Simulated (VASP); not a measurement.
These are PBE GGA, VASP's PBE PAW potentials (set 64) (plane waves; VASP) values and carry that method's errors.

VASP input:

**KPOINTS**
```
Automatic mesh
0
Gamma
4 4 4
0 0 0
```

**INCAR**
```
SYSTEM  =  CsSnBr3
LREAL  =  F   # projection in real space or not
EDIFFG  =  -0.02   # ionic stop
LASPH  =  T   # aspherical one-centre terms
LMAXMIX  =  4
ENCUT  =  400
IBRION  =  2
NELM  =  100
LCHARG  =  F
ALGO  =  Normal   # blocked Davidson
ISMEAR  =  0   # Gaussian
ISIF  =  3
LWAVE  =  F
EDIFF  =  1E-6
NSW  =  60   # most ionic steps
SIGMA  =  0.05   # width (eV)
GGA  =  PE   # PBE
PREC  =  Accurate
```

**POSCAR**
```
CsSnBr3
1
    5.9096784505    -0.0000000000     0.0000000000
   -0.0000000000     5.9096784505     0.0000000000
   -0.0000000000    -0.0000000000     5.9096784505
Cs Sn Br
1 1 3
Direct
  0.0000000000   0.0000000000   0.0000000000
  0.5000000000   0.5000000000   0.5000000000
  0.0000000000   0.5000000000   0.5000000000
  0.5000000000   0.5000000000   0.0000000000
  0.5000000000   0.0000000000   0.5000000000
```

POTCAR, in this order: Cs_sv Sn_d Br (PBE.64 set). Program: vasp_std.

Unless said otherwise, spin-orbit coupling is left out, though it shifts the bands of the heavy elements here.

### Question
Predict the energy per atom (σ→0), band gap (on the k-mesh).

### Answer

* **energy per atom (σ→0)**: -3.158 eV/atom
* **band gap (on the k-mesh)**: 0.68 eV

OSZICAR:
```
...
DAV:   7    -0.157826254523E+02    0.44752E-01   -0.41207E-01   668   0.287E+00    0.101E+00
DAV:   8    -0.157915755740E+02   -0.89501E-02   -0.45602E-02   606   0.155E+00    0.171E-01
DAV:   9    -0.157919111273E+02   -0.33555E-03   -0.42875E-03   712   0.468E-01    0.926E-02
DAV:  10    -0.157923335979E+02   -0.42247E-03   -0.83797E-04   610   0.160E-01    0.431E-02
DAV:  11    -0.157923779445E+02   -0.44347E-04   -0.14970E-04   660   0.970E-02    0.808E-03
DAV:  12    -0.157923806302E+02   -0.26857E-05   -0.25187E-05   662   0.537E-02    0.840E-03
DAV:  13    -0.157923804267E+02    0.20358E-06   -0.18686E-06   474   0.888E-03
   1 F= -.15792380E+02 E0= -.15792380E+02  d E =-.157924E+02
```

The structure was generated: CsSnBr3 was put into the cubic-perovskite type (Pm-3m), which need not be its known phase. It was relaxed first, which changed the volume by +20 %. The start is the result of an earlier pass.
